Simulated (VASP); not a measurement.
# H16CO7 in VASP: notebook

H16CO7 is run at these levels: PBE+D3(BJ); tasks: single point, molecular dynamics.

All numbers are computed with VASP 6.6.1; they aren't measurements. Logs are shortened: lines on timing, memory, paths and dates and some standing lists are left out, and cuts for length are marked.

## (1) The cell of the first run

The cell holds a disordered packing, 24 atoms: a = 6.274 Å, b = 6.274 Å, c = 6.274 Å, α = 90.00°, β = 90.00°, γ = 90.00°.

## (2) Single point, PBE+D3(BJ)

The input, INCAR:

```
PREC = Accurate ; ENCUT = 520
EDIFF = 1E-6 ; ISMEAR = -1
SIGMA = 0.05 ; LREAL = Auto
LASPH = T ; NELM = 60
ALGO = Normal ; ISIF = 2
LWAVE = F ; LCHARG = T
GGA = PE ; IVDW = 12
LELF = T ; LVHAR = T
NBANDS = 49
```

The input, KPOINTS:

```
regular mesh
0
Gamma
  1 1 1
```

The input, POSCAR:

```
H16CO7
1.0
    6.2743050000      0.0000000000      0.0000000000
    0.0000000000      6.2743050000      0.0000000000
    0.0000000000      0.0000000000      6.2743050000
O H C
7 16 1
Direct
    0.4567199076      0.1348356511      0.8781849145
    0.0896673018     -0.1793505416      1.0635281517
    0.7785563501      0.9199744035      0.6675161631
    0.2928292456      0.5457656266      0.7424726723
    0.7237614365      0.5022229554      0.9990747979
    0.3950078933      0.6735885489      0.3217567523
    1.0941610266      0.2576062209      0.1685445639
    0.4763714866      0.0088774773      0.7960403583
    0.3573941656      0.1034218133      0.9991704260
    0.1063544090     -0.0318601024      1.0405136505
    0.1860445101     -0.2382734024      1.1698028706
    0.7898085923      1.0420755765      0.5714577152
    0.8768301828      0.9482962655      0.7758947007
    0.2778315686      0.4201102752      0.8277729565
    0.2027953694      0.6398477600      0.8316299574
    0.6110158814      0.5215717119      0.8956529847
    0.8092529770      0.6393696194      0.9763631191
    0.5346249505      0.7350136788      0.3261556459
    0.3463331795      0.6103942987      0.4654220667
    1.0918659517      0.4382955562      0.4371480188
    0.9945484002      0.3380135330      0.0821286182
    0.8936607321      0.2291249788      0.4794475245
    1.1814057493      0.1521921551      0.4873209065
    1.0531365625      0.2724126417      0.3968088896
```

Potentials or basis: VASP PAW PBE potentials, release 64 (O, H, C).

Command:

```
$ cat potpaw_PBE.64/O/POTCAR potpaw_PBE.64/H/POTCAR potpaw_PBE.64/C/POTCAR > POTCAR
$ mpirun -np 1 vasp_gam > vasp.out
```

OUTCAR:

```text
PREC = Accurate
   ENCUT = 520
   EDIFF = 1E-6
   ISMEAR = -1
   LREAL = Auto
   LASPH = T
   NELM = 60
   ISIF = 2
   GGA = PE
   IVDW = 12
 IVDW          = 12

 ion  position               nearest neighbor table
   1  0.457  0.135  0.878-   8 0.95   9 1.00
   2  0.090  0.821  0.064-  10 0.94  11 0.97
   3  0.779  0.920  0.668-  13 0.93  12 0.98
   4  0.293  0.546  0.742-  14 0.96  15 0.99
   5  0.724  0.502  0.999-  16 0.97  17 1.02
   6  0.395  0.674  0.322-  18 0.96  19 1.03
   7  0.094  0.258  0.169-  21 0.97  24 1.46
   8  0.476  0.009  0.796-   1 0.95
   9  0.357  0.103  0.999-   1 1.00
  10  0.106  0.968  0.041-   2 0.94
  11  0.186  0.762  0.170-   2 0.97
  12  0.790  0.042  0.571-   3 0.98
  13  0.877  0.948  0.776-   3 0.93
  14  0.278  0.420  0.828-   4 0.96
  15  0.203  0.640  0.832-   4 0.99
  16  0.611  0.522  0.896-   5 0.97
  17  0.809  0.639  0.976-   5 1.02
  18  0.535  0.735  0.326-   6 0.96
  19  0.346  0.610  0.465-   6 1.03
  20  0.092  0.438  0.437-  24 1.10
  21  0.995  0.338  0.082-   7 0.97
  22  0.894  0.229  0.479-  24 1.16
  23  0.181  0.152  0.487-  24 1.24
  24  0.053  0.272  0.397-  20 1.10  22 1.16  23 1.24   7 1.46

  LATTYP: Found a simple cubic cell.
 ALAT       =     6.2743050000

  Lattice vectors:

 A1 = (   6.2743050000,   0.0000000000,   0.0000000000)
 A2 = (   0.0000000000,   6.2743050000,   0.0000000000)
 A3 = (   0.0000000000,   0.0000000000,   6.2743050000)

Analysis of symmetry for initial positions (statically):
=====================================================================
 Subroutine PRICEL returns:
 Original cell was already a primitive cell.

 Routine SETGRP: Setting up the symmetry group for a
 simple cubic supercell.

 Subroutine GETGRP returns: Found  1 space group operations
 (whereof  1 operations were pure point group operations)
 out of a pool of 48 trial point group operations.

The static configuration has the point symmetry C_1 .

Analysis of symmetry for dynamics (positions and initial velocities):
=====================================================================
 Subroutine PRICEL returns:
 Original cell was already a primitive cell.

 Routine SETGRP: Setting up the symmetry group for a
 simple cubic supercell.

 Subroutine GETGRP returns: Found  1 space group operations
 (whereof  1 operations were pure point group operations)
 out of a pool of 48 trial point group operations.

The dynamic configuration has the point symmetry C_1 .

 Subroutine INISYM returns: Found  1 space group operations
 (whereof  1 operations are pure point group operations),
 and found     1 'primitive' translations

----------------------------------------------------------------------------------------

                                     Primitive cell

  volume of cell :     247.0000

  direct lattice vectors                    reciprocal lattice vectors
     6.274305000  0.000000000  0.000000000     0.159380202  0.000000000  0.000000000
     0.000000000  6.274305000  0.000000000     0.000000000  0.159380202  0.000000000
     0.000000000  0.000000000  6.274305000     0.000000000  0.000000000  0.159380202

  length of vectors
     6.274305000  6.274305000  6.274305000     0.159380202  0.159380202  0.159380202

  position of ions in fractional coordinates (direct lattice)
     0.456719908  0.134835651  0.878184914
     0.089667302  0.820649458  0.063528152
     0.778556350  0.919974403  0.667516163
     0.292829246  0.545765627  0.742472672
     0.723761436  0.502222955  0.999074798
     0.395007893  0.673588549  0.321756752
     0.094161027  0.257606221  0.168544564
     0.476371487  0.008877477  0.796040358
     0.357394166  0.103421813  0.999170426
     0.106354409  0.968139898  0.040513651
     0.186044510  0.761726598  0.169802871
     0.789808592  0.042075576  0.571457715
     0.876830183  0.948296265  0.775894701
     0.277831569  0.420110275  0.827772956
     0.202795369  0.639847760  0.831629957
     0.611015881  0.521571712  0.895652985
     0.809252977  0.639369619  0.976363119
[... 60 lines left out ...]
     12     -10.0760      2.00000
     13      -9.7957      2.00000
     14      -9.6015      2.00000
     15      -8.9890      2.00000
     16      -7.8848      2.00000
     17      -7.2254      2.00000
     18      -7.2063      2.00000
     19      -6.6576      2.00000
     20      -6.5140      2.00000
     21      -6.1075      2.00000
     22      -5.6820      2.00000
     23      -5.2564      2.00000
     24      -5.0383      2.00000
     25      -4.6114      2.00000
     26      -4.5639      2.00000
     27      -4.3028      2.00000
     28      -4.0537      2.00000
     29      -3.8709      2.00000
     30      -3.6079      2.00000
     31      -3.5657      2.00000
     32       1.0304      0.00000
     33       3.5114      0.00000
     34       3.8833      0.00000
     35       4.1523      0.00000
     36       4.5348      0.00000
     37       4.6859      0.00000
     38       5.1298      0.00000
     39       5.6232      0.00000
     40       5.9414      0.00000
     41       6.1732      0.00000
     42       6.6783      0.00000
     43       6.9176      0.00000
 [bands above 43 left out]

------------------------ aborting loop because EDIFF is reached ----------------------------------------

 Edisp (eV)   -0.80868

 E8    (eV) :    -0.1675

  FORCE on cell =-STRESS in cart. coord.  units (eV):
  Direction    XX          YY          ZZ          XY          YZ          ZX
  --------------------------------------------------------------------------------------
  -------------------------------------------------------------------------------------
  Total      -1.25326     2.09467    -4.23519     1.41503     3.37700     3.68617
  in kB      -8.12933    13.58717   -27.47174     9.17867    21.90506    23.91053
  external pressure =       -7.34 kB  Pullay stress =        0.00 kB

 VOLUME and BASIS-vectors are now :
 -----------------------------------------------------------------------------
  energy-cutoff  :      520.00
  volume of cell :      247.00
      direct lattice vectors                 reciprocal lattice vectors
     6.274305000  0.000000000  0.000000000     0.159380202  0.000000000  0.000000000
     0.000000000  6.274305000  0.000000000     0.000000000  0.159380202  0.000000000
     0.000000000  0.000000000  6.274305000     0.000000000  0.000000000  0.159380202

 POSITION                                       TOTAL-FORCE (eV/Angst)
 -----------------------------------------------------------------------------------
      2.86560      0.84600      5.51000        -1.231553      1.074436      1.573427
      0.56260      5.14901      0.39859        -1.442502     -2.076145     -1.407894
      4.88490      5.77220      4.18820        -1.445928     -0.654198     -1.719846
      1.83730      3.42430      4.65850        -0.512721      1.055045      0.326269
      4.54110      3.15110      6.26850         1.844577      1.904532     -0.098317
      2.47840      4.22630      2.01880        -1.863388     -0.857179      1.119106
      0.59080      1.61630      1.05750        -0.061630     -1.271416      0.783705
      2.98890      0.05570      4.99460         0.301917     -1.110553     -0.429356
      2.24240      0.64890      6.26910         0.946057      0.218002     -0.912581
      0.66730      6.07441      0.25419         0.246462      1.656506      0.620674
      1.16730      4.77930      1.06540         1.019770      0.219043      0.679215
      4.95550      0.26400      3.58550        -0.047631     -0.290255      0.133311
      5.50150      5.94990      4.86820         1.313991      0.354102      1.582622
      1.74320      2.63590      5.19370         0.544833     -1.465825     -0.019887
      1.27240      4.01460      5.21790         0.198968      0.648340     -0.305470
      3.83370      3.27250      5.61960        -0.573010     -0.331735     -0.313043
      5.07750      4.01160      6.12600        -0.754419     -1.484914      0.555313
      3.35440      4.61170      2.04640         0.565176     -0.064377      0.440489
      2.17300      3.82980      2.92020         1.251946      0.937864     -1.203817
      0.57640      2.75000      2.74280        -0.278767     -0.320841      0.468647
      6.24010      2.12080      0.51530        -0.999301      0.425722      0.226643
      5.60710      1.43760      3.00820         0.872814      0.622420     -1.726540
      1.13819      0.95490      3.05760        -1.779677      1.915905     -1.585261
      0.33339      1.70920      2.48970         1.884017     -1.104478      1.212591
 -----------------------------------------------------------------------------------
    total drift:                                0.000443      0.003775     -0.004745

  FREE ENERGIE OF THE ION-ELECTRON SYSTEM (eV)
  ---------------------------------------------------
  free  energy   TOTEN  =      -117.1299055401 eV

  energy  without entropy=     -117.1299055401  energy(sigma->0) =     -117.12990554
```

It took 21 s on 1 thread of Intel Xeon Platinum 8559C (Emerald Rapids), shared host; peak memory 0.3 GiB.

What came out:

| Item | Value |
| --- | --- |
| Free energy | -117.1299 eV |
| Pressure | -0.7 GPa |
| Largest force | 3.058 eV/Å |
| Dispersion energy per atom | -0.034 eV |

Forces in eV/Å, atoms in the order of the input:
```
O   -1.232  1.074  1.573
O   -1.443 -2.076 -1.408
O   -1.446 -0.654 -1.720
O   -0.513  1.055  0.326
O    1.845  1.905 -0.098
O   -1.863 -0.857  1.119
O   -0.062 -1.271  0.784
H    0.302 -1.111 -0.429
H    0.946  0.218 -0.913
H    0.246  1.657  0.621
H    1.020  0.219  0.679
H   -0.048 -0.290  0.133
H    1.314  0.354  1.583
H    0.545 -1.466 -0.020
H    0.199  0.648 -0.305
H   -0.573 -0.332 -0.313
H   -0.754 -1.485  0.555
H    0.565 -0.064  0.440
H    1.252  0.938 -1.204
H   -0.279 -0.321  0.469
H   -0.999  0.426  0.227
H    0.873  0.622 -1.727
H   -1.780  1.916 -1.585
C    1.884 -1.104  1.213
```

Caveat: the k points lie up to 1.00 Å⁻¹ apart, too coarse for converged energies, forces and pressures; the atoms stand as in a frame of molecular dynamics.

## (3) Molecular dynamics, PBE+D3(BJ)

The input, INCAR:

```
SYSTEM = H16CO7
  ALGO = Normal
  EDIFF = 1E-5
  ENCUT = 520
  GGA = PE
  IBRION = 0
  ISIF = 2
  ISMEAR = -1
  ISYM = 0
  IVDW = 12
  LANGEVIN_GAMMA = 20 20 20
  LASPH = .TRUE.
  LCHARG = .FALSE.
  LREAL = Auto
  LWAVE = .FALSE.
  MDALGO = 3
  NBANDS = 49
  NELM = 100
  NELMIN = 4
  NSW = 40
  POTIM = 0.5
  PREC = Accurate
  RANDOM_SEED = 380317 0 0
  SIGMA = 0.05
  TEBEG = 700.0
  TEEND = 700.0
```

The input, KPOINTS:

```
k-points
0
G
  1 1 1
  0 0 0
```

The input, POSCAR:

```
H16CO7
1.0
    6.2743050000      0.0000000000      0.0000000000
    0.0000000000      6.2743050000      0.0000000000
    0.0000000000      0.0000000000      6.2743050000
O H C
7 16 1
Direct
    0.3794769100      0.1514417100      0.8961643200
    0.0862374100     -0.1427259100      1.0731173700
    0.7229210400      0.8355428500      0.5646778200
    0.4035438400      0.5252691700      0.6245191700
    0.7944201700      0.5049651900      0.9787773300
    0.4846201600      0.7074884800      0.2129555100
    0.8501194900      0.1810326700      0.2813122900
    0.4420974900      0.2786882400      0.8222053600
    0.5018970400      0.1054151700      0.9922958400
    0.1382875000     -0.0385150300      0.9681862100
    0.2212260100     -0.1949086700      1.1373708200
    0.6791038400      0.9844537800      0.5628563200
    0.6142769200      0.7581270700      0.6478737100
    0.2559785400      0.5560013400      0.6630835700
    0.4084488700      0.5463228000      0.4689394300
    0.8232254100      0.3856670700      1.0784733100
    0.9076976600      0.6099151300      1.0030468100
    0.5817123700      0.6303286700      0.1129365300
    0.5833862900      0.7723781400      0.3177407300
    0.9282359100      0.4294212700      0.4796913500
    0.9224757900      0.0531823700      0.2238108700
    1.0352272400      0.1779267200      0.5609724500
    1.1511596700      0.3152241600      0.3380129100
    1.0009381100      0.2803961300      0.4226756700
```

Potentials or basis: VASP PAW PBE potentials, release 64 (O, H, C).

Command:

```
$ cat potpaw_PBE.64/O/POTCAR potpaw_PBE.64/H/POTCAR potpaw_PBE.64/C/POTCAR > POTCAR
$ mpirun -np 1 vasp_gam > vasp.out
```

Run time: 4.9 min. Hardware: 1 thread of Intel Xeon Platinum 8559C (Emerald Rapids), shared host; peak memory 0.38 GiB.

The run converged. Its results:

| Quantity | Value |
| --- | --- |
| Dispersion energy per atom | -0.033 eV |

The path:
| step | potential energy change (eV) | largest force (eV/Å) | pressure (GPa) | volume (Å³) | temperature (K) |
| --- | --- | --- | --- | --- | --- |
| 1 | 0.0000 | 2.1811 | -1.43 | 247.00 | 701 |
| 2 | 0.0189 | 2.1390 | -1.54 | 247.00 | 700 |
| 3 | 0.0980 | 2.2285 | -1.59 | 247.00 | 700 |
| 4 | 0.2154 | 2.4971 | -1.51 | 247.00 | 666 |
| 5 | 0.3194 | 2.7851 | -1.38 | 247.00 | 626 |
| 6 | 0.3975 | 2.8811 | -1.41 | 247.00 | 619 |
| 7 | 0.4434 | 2.9144 | -1.47 | 247.00 | 615 |
| 8 | 0.4147 | 2.5301 | -1.66 | 247.00 | 606 |
| 9 | 0.3616 | 2.4519 | -1.90 | 247.00 | 611 |
| 10 | 0.3211 | 2.2567 | -2.13 | 247.00 | 640 |
| 11 | 0.3276 | 2.0902 | -2.23 | 247.00 | 651 |
| 12 | 0.3784 | 2.4407 | -2.20 | 247.00 | 621 |
| 13 | 0.4709 | 2.8342 | -2.01 | 247.00 | 580 |
| 14 | 0.5804 | 3.0217 | -1.77 | 247.00 | 550 |
| 15 | 0.6753 | 3.4094 | -1.52 | 247.00 | 526 |
| 16 | 0.7361 | 3.8608 | -1.35 | 247.00 | 514 |
| 17 | 0.7267 | 3.7113 | -1.28 | 247.00 | 530 |
| 18 | 0.6804 | 3.6884 | -1.25 | 247.00 | 532 |
| 19 | 0.6098 | 3.5094 | -1.22 | 247.00 | 546 |
| 20 | 0.5433 | 3.0811 | -1.15 | 247.00 | 595 |
| 21 | 0.5040 | 2.4259 | -1.02 | 247.00 | 611 |
| 22 | 0.5132 | 2.0101 | -0.83 | 247.00 | 622 |
| 23 | 0.5768 | 2.8140 | -0.64 | 247.00 | 616 |
| 24 | 0.6533 | 3.2660 | -0.49 | 247.00 | 609 |
| 25 | 0.7157 | 3.4324 | -0.39 | 247.00 | 595 |
| 26 | 0.7447 | 3.9072 | -0.46 | 247.00 | 562 |
| 27 | 0.7250 | 3.7132 | -0.78 | 247.00 | 571 |
| 28 | 0.6719 | 3.0397 | -1.16 | 247.00 | 605 |
| 29 | 0.6053 | 1.9601 | -1.49 | 247.00 | 641 |
| 30 | 0.5626 | 2.1752 | -1.73 | 247.00 | 670 |
| 31 | 0.5632 | 2.3691 | -1.74 | 247.00 | 706 |
| 32 | 0.6168 | 2.3799 | -1.61 | 247.00 | 709 |
| 33 | 0.7116 | 2.4796 | -1.41 | 247.00 | 662 |
| 34 | 0.8027 | 3.0421 | -1.17 | 247.00 | 621 |
| 35 | 0.8646 | 3.5815 | -0.90 | 247.00 | 605 |
| 36 | 0.8957 | 3.6984 | -0.45 | 247.00 | 603 |
| 37 | 0.8773 | 3.1680 | -0.09 | 247.00 | 588 |
| 38 | 0.8255 | 2.6597 | 0.11 | 247.00 | 584 |
| 39 | 0.7618 | 2.4795 | 0.13 | 247.00 | 591 |
| 40 | 0.7210 | 2.0963 | 0.12 | 247.00 | 579 |

Caveat: the k points lie up to 1.00 Å⁻¹ apart, too coarse for converged energies, forces and pressures.

## (4) Molecular dynamics, PBE+D3(BJ)

The input, INCAR:

```
  PREC = Accurate
  ENCUT = 520
  EDIFF = 1E-5
  ISMEAR = -1
  SIGMA = 0.05
  LREAL = Auto
  LASPH = True
  NELM = 60
  ALGO = Normal
  ISIF = 2
  LWAVE = False
  LCHARG = False
  GGA = PE
  IVDW = 12
  IBRION = 0
  NSW = 40
  POTIM = 0.75
  TEBEG = 700.0
  TEEND = 700.0
  ISYM = 0
  NELMIN = 4
  RANDOM_SEED = 713024 0 0
  MDALGO = 3
  LANGEVIN_GAMMA = 50 50 50
```

The input, KPOINTS:

```
Automatic mesh
0
Gamma
  1 1 1
```

The input, POSCAR:

```
H16CO7
1.0
    6.2743050000      0.0000000000      0.0000000000
    0.0000000000      6.2743050000      0.0000000000
    0.0000000000      0.0000000000      6.2743050000
O H C
7 16 1
Direct
    0.4642843900     -0.0517039100      0.8886046900
    0.1046699700     -0.2098243700      1.1033451900
    0.7421778400      0.8011952000      0.5711324100
    0.3519520500      0.5280133300      0.7700896800
    0.7719041300      0.5305970300      1.0297831000
    0.4660276600      0.6750258400      0.2892102500
    0.8879804400      0.1733941000      0.2824955300
    0.4931424100      0.0977404000      0.8736576200
    0.5101055100     -0.0956286600      1.0358922300
    0.1983109000     -0.1221223100      1.0096261300
    0.2246151200     -0.2634518400      1.2046453000
    0.7705808700      0.9033136900      0.6979931700
    0.6445149200      0.7035174100      0.6486004700
    0.2243119500      0.4617599000      0.8305240600
    0.2936270200      0.6677042000      0.7804551200
    0.8214869100      0.3910168900      1.0621535400
    0.8936629600      0.6226027500      1.0277989900
    0.5724397500      0.5800201700      0.2071889600
    0.5628483000      0.7665425700      0.3696696300
    0.9923250700      0.4464725100      0.4084167300
    0.9368913400      0.0417570400      0.2081581800
    1.1214920800      0.2253746900      0.5247514700
    1.2113302200      0.3171278900      0.2860005600
    1.0713960500      0.2947027700      0.3737066000
```

Command:

```
$ cat potpaw_PBE.64/O/POTCAR potpaw_PBE.64/H/POTCAR potpaw_PBE.64/C/POTCAR > POTCAR
$ mpirun -np 1 vasp_gam > vasp.out
```

It took 6.6 min on 1 thread of Intel Xeon Platinum 8559C (Emerald Rapids), shared host; peak memory 0.37 GiB.

It converged, with:

```yaml
Dispersion_energy_per_atom: -0.034 eV
```

The path:
| step | potential energy change (eV) | largest force (eV/Å) | pressure (GPa) | volume (Å³) | temperature (K) |
| --- | --- | --- | --- | --- | --- |
| 1 | 0.0000 | 3.3022 | 0.02 | 247.00 | 685 |
| 2 | -0.0059 | 2.9027 | 1.09 | 247.00 | 733 |
| 3 | 0.0800 | 3.4189 | 1.90 | 247.00 | 768 |
| 4 | 0.2134 | 3.9103 | 2.12 | 247.00 | 731 |
| 5 | 0.3479 | 4.5512 | 1.58 | 247.00 | 709 |
| 6 | 0.4632 | 4.5781 | 0.38 | 247.00 | 735 |
| 7 | 0.5621 | 3.5838 | -1.15 | 247.00 | 753 |
| 8 | 0.7028 | 4.0690 | -2.57 | 247.00 | 739 |
| 9 | 0.9403 | 4.2779 | -3.24 | 247.00 | 674 |
| 10 | 1.0342 | 3.9767 | -2.76 | 247.00 | 652 |
| 11 | 0.9540 | 3.7886 | -1.91 | 247.00 | 675 |
| 12 | 0.7577 | 3.8881 | -0.53 | 247.00 | 769 |
| 13 | 0.6731 | 3.5768 | 1.38 | 247.00 | 810 |
| 14 | 0.7639 | 6.4729 | 3.37 | 247.00 | 767 |
| 15 | 0.8348 | 6.2640 | 4.77 | 247.00 | 794 |
| 16 | 0.7714 | 4.0544 | 5.15 | 247.00 | 848 |
| 17 | 0.6984 | 4.9652 | 4.27 | 247.00 | 864 |
| 18 | 0.5247 | 4.8845 | 2.06 | 247.00 | 907 |
| 19 | 0.4323 | 3.8634 | -0.46 | 247.00 | 935 |
| 20 | 0.4788 | 3.5626 | -2.47 | 247.00 | 881 |
| 21 | 0.5942 | 3.5544 | -3.86 | 247.00 | 794 |
| 22 | 0.6759 | 2.9296 | -4.39 | 247.00 | 710 |
| 23 | 0.5656 | 3.3146 | -3.83 | 247.00 | 693 |
| 24 | 0.4232 | 3.8121 | -2.47 | 247.00 | 725 |
| 25 | 0.3832 | 3.1177 | -0.56 | 247.00 | 720 |
| 26 | 0.4103 | 4.3229 | 1.40 | 247.00 | 720 |
| 27 | 0.4273 | 4.4424 | 2.53 | 247.00 | 756 |
| 28 | 0.3990 | 6.0462 | 2.81 | 247.00 | 783 |
| 29 | 0.4148 | 6.1741 | 2.59 | 247.00 | 728 |
| 30 | 0.4184 | 4.0678 | 1.76 | 247.00 | 627 |
| 31 | 0.4982 | 4.0498 | 0.50 | 247.00 | 551 |
| 32 | 0.5590 | 3.9743 | -0.79 | 247.00 | 516 |
| 33 | 0.5939 | 4.1428 | -1.70 | 247.00 | 520 |
| 34 | 0.5842 | 3.2743 | -2.32 | 247.00 | 533 |
| 35 | 0.4821 | 3.3406 | -2.39 | 247.00 | 552 |
| 36 | 0.3556 | 3.4444 | -1.86 | 247.00 | 595 |
| 37 | 0.2540 | 3.6704 | -0.91 | 247.00 | 605 |
| 38 | 0.1662 | 3.7048 | 0.52 | 247.00 | 569 |
| 39 | 0.0782 | 3.1693 | 1.45 | 247.00 | 547 |
| 40 | 0.0324 | 3.1330 | 2.27 | 247.00 | 563 |

Caveat: the k points lie up to 1.00 Å⁻¹ apart, too coarse for converged energies, forces and pressures.
